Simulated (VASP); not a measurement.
Data:

```
BN
1.0
    0.00000     1.80377     1.80377
    1.80377     0.00000     1.80377
    1.80377     1.80377     0.00000
B N
1 1
Direct
  0.00000   0.00000   0.00000
  0.25000   0.25000   0.25000
```

All values below come from RPBE GGA, VASP's PBE PAW potentials (set 64) (plane waves; VASP). Run with 520 eV cut-off, 12×12×12 Γ-centred mesh, Gaussian smearing of 0.050 eV, potentials B N.

### Question
The job: BN (zinc blende), 2 atoms, RPBE, static run, 520 eV, 12×12×12 Γ-centred mesh. Roughly how much core time does it take on a busy server core?

### Answer
About 10 core-seconds (one run on a shared machine, a rough figure). It had 72 irreducible k-points, 8 bands, up to 332 plane waves and 13 electronic steps.

The compound is BN in the zinc blende structure. This cell is one point of a volume scan, at 0.97 of the reference volume.
